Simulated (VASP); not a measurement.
Method: PBEsol GGA, VASP's PBE PAW potentials (set 64) (plane waves; VASP).

Input for VASP

### INCAR
```
LREAL = .False.   # projection in real space or not
LMAXMIX = 4   # l cut-off of mixed one-centre charges
ALGO = Normal
LWAVE = .False.
LCHARG = .False.
ENCUT = 500
PREC = Accurate
EDIFF = 1E-6   # SCF stop (eV)
EDIFFG = -0.02   # ionic stop
IBRION = 2   # conjugate gradients
PSTRESS = 450   # kbar
NELM = 100
LASPH = .True.   # aspherical one-centre terms
GGA = PS   # PBEsol
ISMEAR = 0
NSW = 40   # most ionic steps
SIGMA = 0.05
SYSTEM = CuI
ISIF = 3   # ions, shape and volume
```

### POSCAR
```
CuI
1.0
  0.0000000000   2.6980561345   2.6980561345
  2.6980561345   0.0000000000   2.6980561345
  2.6980561345   2.6980561345   0.0000000000
Cu I
1 1
Cartesian
  0.0000000000   0.0000000000   0.0000000000
  1.3490280672   1.3490280672   1.3490280672
```

### KPOINTS
```
Automatic mesh
0
Gamma
9 9 9
0 0 0
```

POTCAR, in this order: Cu I (PBE.64 set). Program: vasp_std.

Output of the run:

File OUTCAR:
```
 ion  position               nearest neighbor table
   1  0.000  0.000  0.000-   2 2.34   2 2.34   2 2.34   2 2.34
   2  0.250  0.250  0.250-   1 2.34   1 2.34   1 2.34   1 2.34
  LATTYP: Found a face centered cubic cell.
 ALAT       =     5.3961122690
 Subroutine PRICEL returns:
 Original cell was already a primitive cell.
 Subroutine GETGRP returns: Found 24 space group operations
The static configuration has the point symmetry T_d .
The dynamic configuration has the point symmetry T_d .
 Subroutine INISYM returns: Found 24 space group operations
 Subroutine IBZKPT returns following result:
 Found     35 irreducible k-points:

 Following reciprocal coordinates:
            Coordinates               Weight
  0.000000  0.000000  0.000000      1.000000
  0.111111  0.000000  0.000000      8.000000
  0.222222  0.000000  0.000000      8.000000
  0.333333  0.000000  0.000000      8.000000
  0.444444  0.000000  0.000000      8.000000
  0.111111  0.111111  0.000000      6.000000
  0.222222  0.111111  0.000000     24.000000
  0.333333  0.111111  0.000000     24.000000
  0.444444  0.111111  0.000000     24.000000
 -0.444444  0.111111  0.000000     24.000000
 -0.333333  0.111111  0.000000     24.000000
 -0.222222  0.111111  0.000000     24.000000
 -0.111111  0.111111  0.000000     12.000000
  0.222222  0.222222  0.000000      6.000000
  0.333333  0.222222  0.000000     24.000000
  0.444444  0.222222  0.000000     24.000000
 -0.444444  0.222222  0.000000     24.000000
 -0.333333  0.222222  0.000000     24.000000
 -0.222222  0.222222  0.000000     12.000000
  0.333333  0.333333  0.000000      6.000000
  0.444444  0.333333  0.000000     24.000000
 -0.444444  0.333333  0.000000     24.000000
 -0.333333  0.333333  0.000000     12.000000
  0.444444  0.444444  0.000000      6.000000
...
```

File OSZICAR:
```
       N       E                     dE             d eps       ncg     rms          rms(c)
DAV:   1     0.108126658964E+03    0.10813E+03   -0.82079E+03   920   0.163E+03
DAV:   2     0.183635510694E+01   -0.10629E+03   -0.10068E+03   925   0.286E+02
DAV:   3    -0.578372799618E+01   -0.76201E+01   -0.75019E+01  1215   0.877E+01
DAV:   4    -0.602777937616E+01   -0.24405E+00   -0.24370E+00  1128   0.134E+01
DAV:   5    -0.603459788247E+01   -0.68185E-02   -0.68184E-02  1333   0.236E+00    0.923E+00
DAV:   6    -0.583176643616E+01    0.20283E+00   -0.89902E+00   965   0.102E+02    0.606E+00
DAV:   7    -0.540932205448E+01    0.42244E+00   -0.20362E+00  1080   0.591E+01    0.303E+00
DAV:   8    -0.540607552914E+01    0.32465E-02   -0.12492E-01  1382   0.748E+00    0.867E-01
DAV:   9    -0.539581735135E+01    0.10258E-01   -0.44106E-02  1070   0.775E+00    0.233E-01
DAV:  10    -0.539609277845E+01   -0.27543E-03   -0.21291E-03  1300   0.581E-01    0.161E-01
DAV:  11    -0.539606613779E+01    0.26641E-04   -0.68487E-04  1202   0.101E+00    0.663E-02
DAV:  12    -0.539605351039E+01    0.12627E-04   -0.97073E-05  1235   0.274E-01    0.290E-02
DAV:  13    -0.539605429335E+01   -0.78296E-06   -0.29687E-06   938   0.186E-02
   1 F= 0.56367235E+01 E0= 0.56367235E+01  d E =0.563672E+01
       N       E                     dE             d eps       ncg     rms          rms(c)
DAV:   1    -0.269638675257E+02   -0.21568E+02   -0.26804E+02  1050   0.437E+02    0.510E+01
DAV:   2    -0.259332470145E+02    0.10306E+01   -0.43607E+02   910   0.717E+02    0.240E+01
DAV:   3    -0.335328033499E+01    0.22580E+02   -0.87084E+01  1100   0.233E+02    0.957E+00
DAV:   4    -0.235499753198E+01    0.99828E+00   -0.23370E+01  1141   0.200E+02    0.976E+00
DAV:   5    -0.225877714083E+01    0.96220E-01   -0.16914E+01  1030   0.151E+02    0.838E+00
DAV:   6    -0.174187549993E+01    0.51690E+00   -0.14127E+00  1114   0.476E+01    0.541E+00
DAV:   7    -0.179588236114E+01   -0.54007E-01   -0.13449E-01  1445   0.565E+00    0.769E+00
DAV:   8    -0.163572005538E+01    0.16016E+00   -0.11329E+00  1085   0.470E+01    0.360E+00
DAV:   9    -0.163461357470E+01    0.11065E-02   -0.77701E-02  1419   0.536E+00    0.341E+00
DAV:  10    -0.163432383353E+01    0.28974E-03   -0.12255E-03  1245   0.350E-01    0.328E+00
DAV:  11    -0.163449227496E+01   -0.16844E-03   -0.24485E-05  1360   0.120E-01    0.328E+00
DAV:  12    -0.163047352990E+01    0.40187E-02   -0.80283E-03  1111   0.410E+00    0.337E+00
DAV:  13    -0.162870292636E+01    0.17706E-02   -0.50410E-03  1435   0.234E+00    0.249E+00
DAV:  14    -0.162776216310E+01    0.94076E-03   -0.19049E-03  1369   0.112E+00    0.175E+00
DAV:  15    -0.162735483393E+01    0.40733E-03   -0.17717E-04  1280   0.144E-01    0.133E+00
DAV:  16    -0.162698430464E+01    0.37053E-03   -0.39979E-04  1061   0.163E-01    0.648E-01
DAV:  17    -0.162689750483E+01    0.86800E-04   -0.11516E-04  1377   0.127E-01    0.270E-01
DAV:  18    -0.162688146212E+01    0.16043E-04   -0.20490E-05  1510   0.128E-01    0.151E-01
DAV:  19    -0.162687217201E+01    0.92901E-05   -0.14391E-05  1201   0.296E-02    0.315E-02
DAV:  20    -0.162687152294E+01    0.64906E-06   -0.22353E-06  1039   0.324E-02
   2 F= 0.67476491E+01 E0= 0.67476491E+01  d E =0.111093E+01
       N       E                     dE             d eps       ncg     rms          rms(c)
DAV:   1    -0.135673416912E+02   -0.11940E+02   -0.19287E+02   925   0.455E+02    0.208E+01
DAV:   2    -0.602985636697E+01    0.75375E+01   -0.40318E+01  1160   0.224E+02    0.354E+00
DAV:   3    -0.521433747691E+01    0.81552E+00   -0.41750E+00  1083   0.689E+01    0.469E+00
DAV:   4    -0.484235818837E+01    0.37198E+00   -0.13912E+00  1226   0.327E+01    0.159E+00
DAV:   5    -0.482363534311E+01    0.18723E-01   -0.76120E-02  1267   0.805E+00    0.112E+00
DAV:   6    -0.481702732137E+01    0.66080E-02   -0.53895E-03  1408   0.257E+00    0.517E-01
DAV:   7    -0.481566698732E+01    0.13603E-02   -0.81606E-03  1100   0.263E+00    0.641E-02
DAV:   8    -0.481567806738E+01   -0.11080E-04   -0.15744E-04  1445   0.258E-01    0.420E-02
DAV:   9    -0.481568686596E+01   -0.87986E-05   -0.34582E-05  1135   0.214E-01    0.265E-02
DAV:  10    -0.481567959027E+01    0.72757E-05   -0.27806E-05  1070   0.209E-01    0.819E-03
DAV:  11    -0.481567960011E+01   -0.98451E-08   -0.54991E-07   490   0.937E-03
   3 F= 0.54993126E+01 E0= 0.54993126E+01  d E =-.137411E+00
       N       E                     dE             d eps       ncg     rms          rms(c)
DAV:   1    -0.477687421724E+01    0.38805E-01   -0.77031E-02   970   0.815E+00    0.559E-01
DAV:   2    -0.477403566094E+01    0.28386E-02   -0.44757E-02  1020   0.835E+00    0.245E-01
DAV:   3    -0.477214900228E+01    0.18867E-02   -0.90548E-03  1025   0.395E+00    0.971E-02
DAV:   4    -0.477196789132E+01    0.18111E-03   -0.49848E-04  1060   0.239E-01    0.297E-02
DAV:   5    -0.477195994645E+01    0.79449E-05   -0.23665E-05  1354   0.163E-01    0.215E-02
DAV:   6    -0.477195724208E+01    0.27044E-05   -0.51356E-06  1318   0.290E-02    0.493E-03
DAV:   7    -0.477195693356E+01    0.30852E-06   -0.74818E-07   499   0.408E-02
   4 F= 0.54984645E+01 E0= 0.54984645E+01  d E =-.138259E+00
       N       E                     dE             d eps       ncg     rms          rms(c)
DAV:   1    -0.475405393319E+01    0.17903E-01   -0.13799E-02   970   0.345E+00    0.236E-01
DAV:   2    -0.475353855734E+01    0.51538E-03   -0.78824E-03  1025   0.353E+00    0.102E-01
DAV:   3    -0.475320893834E+01    0.32962E-03   -0.15937E-03  1025   0.165E+00    0.419E-02
DAV:   4    -0.475317608673E+01    0.32852E-04   -0.90519E-05  1086   0.111E-01    0.121E-02
DAV:   5    -0.475317487077E+01    0.12160E-05   -0.38394E-06  1072   0.632E-02    0.862E-03
DAV:   6    -0.475317440733E+01    0.46344E-06   -0.57401E-07   490   0.133E-02
   5 F= 0.54984096E+01 E0= 0.54984096E+01  d E =-.138314E+00
```

OUTCAR:
```
------------------------ aborting loop because EDIFF is reached ----------------------------------------
  FORCE on cell =-STRESS in cart. coord.  units (eV):
  Direction    XX          YY          ZZ          XY          YZ          ZX
  --------------------------------------------------------------------------------------
  Total       10.2591135     10.2591135     10.2591135      0.0000000      0.0000000      0.0000000
  in kB      450.3305113    450.3305113    450.3305113      0.0000000      0.0000000      0.0000000
  external PRESSURE =       0.3305113 kB  Pullay stress =     450.0000000 kB
  volume of cell :       36.50
      direct lattice vectors                 reciprocal lattice vectors
     0.000000000  2.632810993  2.632810993    -0.189911088  0.189911088  0.189911088
     2.632810993  0.000000000  2.632810993     0.189911088 -0.189911088  0.189911088
     2.632810993  2.632810993  0.000000000     0.189911088  0.189911088 -0.189911088
  FREE ENERGIE OF THE ION-ELECTRON SYSTEM (eV)
  ---------------------------------------------------
  free  energy   TOTEN  =        -4.7531744073 eV

  energy  without entropy=       -4.7531744073  energy(sigma->0) =       -4.75317441
  enthalpy is  TOTEN    =         5.4984096016 eV   P V=       10.2515840090

 reached required accuracy - stopping structural energy minimisation
```
(Selected blocks of OUTCAR.)

File CONTCAR:
```
CuI
   1.00000000000000
     0.0000000000000000    2.6328109930395764    2.6328109930395764
     2.6328109930395764    0.0000000000000000    2.6328109930395764
     2.6328109930395764    2.6328109930395764    0.0000000000000000
  Cu              I
     1     1
Direct
     0.0000000000000000    0.0000000000000000    0.0000000000000000
     0.2500000000000000    0.2500000000000000    0.2500000000000000
```

File OUTCAR:
```
 val. band max:       10.1671795546   @ k =   0.0000   0.0000   0.0000

 cond. band min:      11.6892173200   @ k =   0.4444   0.4444   0.0000


 Fermi energy:        10.3743719469

 k-point     1 :       0.0000    0.0000    0.0000
  band No.  band energies     occupation
      1      -7.0440      2.00000
      2       3.7713      2.00000
      3       3.7713      2.00000
      4       3.7713      2.00000
      5       5.6909      2.00000
      6       5.6909      2.00000
      7      10.1672      2.00000
      8      10.1672      2.00000
      9      10.1672      2.00000
     10      12.6553      0.00000
     11      14.2695      0.00000
     12      14.2695      0.00000
     13      14.2695      0.00000

 k-point     2 :       0.1111    0.0000    0.0000
  band No.  band energies     occupation
      1      -6.9097      2.00000
      2       3.5488      2.00000
      3       3.7957      2.00000
      4       3.7957      2.00000
      5       5.6769      2.00000
      6       5.6769      2.00000
      7       9.0290      2.00000
      8       9.9108      2.00000
      9       9.9108      2.00000
     10      13.1282      0.00000
     11      14.6056      0.00000
     12      14.6056      0.00000
     13      14.7129      0.00000

 k-point     3 :       0.2222    0.0000    0.0000
  band No.  band energies     occupation
      1      -6.5369      2.00000
      2       2.9051      2.00000
      3       3.8514      2.00000
      4       3.8514      2.00000
      5       5.6596      2.00000
      6       5.6596      2.00000
      7       7.4542      2.00000
      8       9.3752      2.00000
      9       9.3752      2.00000
     10      12.9634      0.00000
     11      15.1191      0.00000
     12      15.1191      0.00000
     13      16.3040      0.00000

 k-point     4 :       0.3333    0.0000    0.0000
  band No.  band energies     occupation
      1      -6.0358      2.00000
      2       2.0074      2.00000
      3       3.9007      2.00000
...
```

Energy and stress use the plane-wave basis of the starting cell. Unless said otherwise, spin-orbit coupling is left out, though it shifts the bands of the heavy elements here.

The compound is CuI in the zinc blende structure. This run relaxes it under an external pressure of 45 GPa. The cell is hypothetical there, since real CuI turns into other structures at far lower pressure. The 9×9×9 mesh misses the X point, so the printed conduction band minimum is only the lowest value on the mesh. Symmetry was kept, so distortions that lower it aren't found.
